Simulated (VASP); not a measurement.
# Li(110), as cut: electronic structure, part 2 of 2

Wanted: what it costs to take an electron out of Li(110), held as cut.

VASP 6.6.1; r2SCAN; plane waves and PAW (Li).

So far. Step 2 (Vacuum level and density of states): The vacuum level lies 3.26 eV above the Fermi level at the upper face; both faces agree, as the slab has next to no dipole.

### 4. Slab, other settings

This step: r2SCAN; plane waves and PAW (Li) (VASP 6.6.1).

The run is repeated with some settings moved, to see what they change.

INCAR reads:

```
SYSTEM = Li
PREC = Normal
ENCUT = 300
EDIFF = 1E-06
NELM = 120
ISMEAR = -1
SIGMA = 0.1
LREAL = .FALSE.
ALGO = Normal
METAGGA = R2SCAN
LASPH = .TRUE.
NBANDS = 10
LORBIT = 11
LWAVE = .FALSE.
LCHARG = .FALSE.
KPAR = 2
IDIPOL = 3
LDIPOL = .TRUE.
DIPOL = 0.5 0.5 0.5
LVHAR = .TRUE.
LVACPOTAV = .TRUE.
```

POSCAR reads:

```
Li
1.0
    2.4678026663     -1.7450000000      0.0000000000
    2.4678026663      1.7450000000      0.0000000000
    0.0000000000      0.0000000000     32.8068159980
Li
7
Direct
    0.0000000000      0.0000000000      0.2743332361
    0.5000000000      0.5000000000      0.3495554908
    0.0000000000      0.0000000000      0.4247777454
    0.5000000000      0.5000000000      0.5000000000
    0.0000000000      0.0000000000      0.5752222546
    0.5000000000      0.5000000000      0.6504445092
    0.0000000000      0.0000000000      0.7256667639
```

KPOINTS reads:

```
Automatic mesh
0
Gamma
6 6 1
0 0 0
```

PAW data sets: Li (PBE family, release 64).

Command:

```bash
> mpirun -np 2 vasp_std
```

What it wrote:

```text
[banner, memory and clock lines left out]
running    2 mpi-ranks, on    1 nodes
 distrk:  each k-point on    1 cores,    2 groups
 distr:  one band on    1 cores,    1 groups

 POSCAR found type information on POSCAR Li
 POSCAR found :  1 types and       7 ions
 [... a notice as in an earlier step ...]

 LDA part: xc-table for (None), standard interpolation
 POSCAR, INCAR and KPOINTS ok, starting setup
 FFT: planning ... GRIDC
 FFT: planning ... GRID_SOFT
 FFT: planning ... GRID
 WAVECAR not read
 entering main loop
       N       E                     dE             d eps       ncg     rms          rms(c)
DAV:   1    -0.854480406682E+01   -0.85448E+01   -0.14954E+03   260   0.271E+02
DAV:   2    -0.163219284228E+02   -0.77771E+01   -0.75025E+01   364   0.345E+01
DAV:   3    -0.167181465298E+02   -0.39622E+00   -0.38823E+00   348   0.790E+00
DAV:   4    -0.167290375132E+02   -0.10891E-01   -0.10889E-01   382   0.174E+00
DAV:   5    -0.167295273120E+02   -0.48980E-03   -0.48979E-03   404   0.330E-01    0.140E+00
DAV:   6    -0.171201719588E+02   -0.39064E+00   -0.24184E+01   382   0.709E+00    0.239E+00
DAV:   7    -0.159520373289E+02    0.11681E+01   -0.11006E+01   328   0.498E+00    0.654E-01
DAV:   8    -0.158724228366E+02    0.79614E-01   -0.19322E+00   340   0.237E+00    0.612E-01
DAV:   9    -0.158827114583E+02   -0.10289E-01   -0.17190E+00   332   0.220E+00    0.394E-01
DAV:  10    -0.158277434427E+02    0.54968E-01   -0.13990E-01   328   0.778E-01    0.160E-01
DAV:  11    -0.158195713875E+02    0.81721E-02   -0.50994E-02   330   0.505E-01    0.858E-02
DAV:  12    -0.158218396390E+02   -0.22683E-02   -0.24483E-02   352   0.393E-01    0.883E-02
DAV:  13    -0.158211569451E+02    0.68269E-03   -0.19921E-02   350   0.293E-01    0.577E-02
DAV:  14    -0.158213197498E+02   -0.16280E-03   -0.11685E-02   364   0.188E-01    0.406E-02
DAV:  15    -0.158217466383E+02   -0.42689E-03   -0.11439E-03   322   0.113E-01    0.163E-02
DAV:  16    -0.158219201475E+02   -0.17351E-03   -0.49260E-04   362   0.558E-02    0.574E-03
DAV:  17    -0.158221125349E+02   -0.19239E-03   -0.10820E-04   328   0.360E-02    0.290E-03
DAV:  18    -0.158221546947E+02   -0.42160E-04   -0.34002E-05   306   0.198E-02    0.136E-03
DAV:  19    -0.158221689419E+02   -0.14247E-04   -0.22301E-06   302   0.643E-03    0.866E-04
DAV:  20    -0.158221871048E+02   -0.18163E-04   -0.51693E-06   300   0.784E-03    0.457E-04
DAV:  21    -0.158221939949E+02   -0.68901E-05   -0.15656E-06   294   0.726E-03    0.441E-04
DAV:  22    -0.158222004031E+02   -0.64082E-05   -0.11277E-06   272   0.569E-03    0.122E-04
DAV:  23    -0.158222012630E+02   -0.85983E-06   -0.14610E-07   270   0.236E-03
 [... a notice as in an earlier step ...]

   1 F= -.15822201E+02 E0= -.15754685E+02  d E =-.135033E+00
```

Elapsed: 30 s, on 2 MPI ranks of AMD EPYC 9R14 (Zen 4), shared host; peak memory 0.28 GiB.

From OUTCAR (step 4):

```text
The static configuration has the point symmetry D_2h.

 Found     13 irreducible k-points:

   k-points           NKPTS =     13   k-points in BZ     NKDIM =     13   number of bands    NBANDS=     10

   NELECT =       7.0000    total number of electrons

 dipolmoment           0.000000      0.000000     -0.000000 electrons x Angstroem

 E-fermi :  -1.2978

 k-point     1 :       0.0000    0.0000    0.0000
  band No.  band energies     occupation
    ...
      3      -4.4383      2.00000
      4      -3.8268      2.00000
      5      -3.0483      2.00000
      6      -2.1829      1.99971
      7      -1.3775      1.37886
      8      -0.9871      0.08563
      9       1.7472      0.00000
     10       1.9831      0.00000

 k-point     2 :       0.1667   -0.0000    0.0000
  band No.  band energies     occupation
    ...
      2      -4.4177      2.00000
      3      -4.0090      2.00000
      4      -3.3961      2.00000
      5      -2.6121      2.00000
      6      -1.7279      1.97326
      7      -0.8740      0.02847
      8      -0.4387      0.00037
      9       2.1488      0.00000
     10       2.4526      0.00000

  Total        0.2004322     -0.1682716     -0.2802944     -0.0000000      0.0000000      0.0000000
  in kB        1.1365227     -0.9541604     -1.5893702     -0.0000000      0.0000000      0.0000000
  external PRESSURE =      -0.4690027 kB  Pullay stress =       0.0000000 kB

 POSITION                                       TOTAL-FORCE (eV/Angst)
 -----------------------------------------------------------------------------------
      0.00000      0.00000      9.00000        -0.000000      0.000000      0.053822
      2.46780      0.00000     11.46780         0.000000      0.000000     -0.037044
      0.00000      0.00000     13.93561         0.000000      0.000000     -0.024240
      2.46780      0.00000     16.40341         0.000000      0.000000      0.000000
      0.00000      0.00000     18.87121         0.000000      0.000000      0.024240
      2.46780      0.00000     21.33901        -0.000000      0.000000      0.037044
      0.00000      0.00000     23.80682        -0.000000      0.000000     -0.053822
 -----------------------------------------------------------------------------------
    total drift:                                0.000000      0.000000      0.000000

  FREE ENERGIE OF THE ION-ELECTRON SYSTEM (eV)
  ---------------------------------------------------
  free  energy   TOTEN  =       -15.8222012630 eV

  energy  without entropy=      -15.6871680266  energy(sigma->0) =      -15.75468464

 vacuum level on the upper side and lower side of the slab         2.008         2.008

 total charge
# of ion       s       p       d       tot
------------------------------------------
    1        0.119   0.070   0.000   0.189
    2        0.113   0.091   0.000   0.204
    3        0.115   0.090   0.000   0.205
    4        0.115   0.090   0.000   0.205
    5        0.115   0.090   0.000   0.205
    6        0.113   0.091   0.000   0.204
    7        0.119   0.070   0.000   0.189
--------------------------------------------------
tot          0.809   0.591   0.000   1.400

[... 6 parts as in an earlier step ...]

[... 6 further parts left out ...]
```

Settings moved on purpose: k = [6, 6, 1]. The run ended without an error; the comparison shows what it cost.

Against the run that it repeats, NBANDS also differs.

Side by side:

```tsv
quantity	this run	the run it repeats	difference
energy at zero smearing (eV)	-15.755	-15.830	0.0755
free energy (TOTEN) (eV)	-15.822	-15.886	0.0639
Fermi energy (eV)	-1.2978	-1.2718	-0.0260
```

The two runs differ clearly in the energy at zero smearing: -15.8 eV against -15.8 eV.

The total energy moves by 10.8 meV an atom.

### 5. What came out

* work function of the clean slab: 3.26 eV

**Reading.** The work function is 3.26 eV at both faces. No atom was relaxed. The cell in the plane was kept as given and was not relaxed here.

[Lines on the potential files, build, host, timing and source positions are cut from VASP's logs without a mark.]

[Logs are printed without paths, hosts, clocks, repeated set-up lines and the standing remarks that a program may print on its own settings, such as how far it seeks lower states.]

[Hosts, paths, dates, database ids (printed as entryN), source tags and the programs' standing remarks are cut or masked in the printed files.]

[Runs that stopped without an error message from VASP are left out.]

[In band tables of VASP the shares of atoms and orbitals are scaled to a sum of 1 inside the atoms' spheres.]
